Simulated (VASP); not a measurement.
Input:

```
CELL_PARAMETERS angstrom
      1.85816    -3.15532     0.00000
      1.85816     3.15532     0.00000
      0.00000     0.00000     5.75991
ATOMIC_POSITIONS crystal
  Tb 0.33333 0.66667 0.25000
  Tb 0.66667 0.33333 0.75000
```

Calculation: PBE GGA, VASP's PBE PAW potentials (set 64) (plane waves; VASP). Numerical set-up: 480 eV cut-off, 10×10×6 Γ-centred mesh, first-order Methfessel-Paxton smearing of 0.10 eV, potentials Tb_3.

The 4f electrons are frozen in the core of the lanthanide potential, so 4f levels, which can set the real gap, and their magnetism are missing.

Question: Estimate the energy per atom (σ→0), pressure, band gap (on the k-mesh) with the smallest direct gap where there is one.

Answer: 
```
Quantity                                                     Value
------------------------  ----------------------------------------
band gap (on the k-mesh)  none (metal, semimetal or under 0.01 eV)
energy per atom (σ→0)                               -4552 meV/atom
pressure                                                 -1.47 GPa
```

The compound is Tb in the hcp structure. This cell was strained or had an atom moved on purpose.
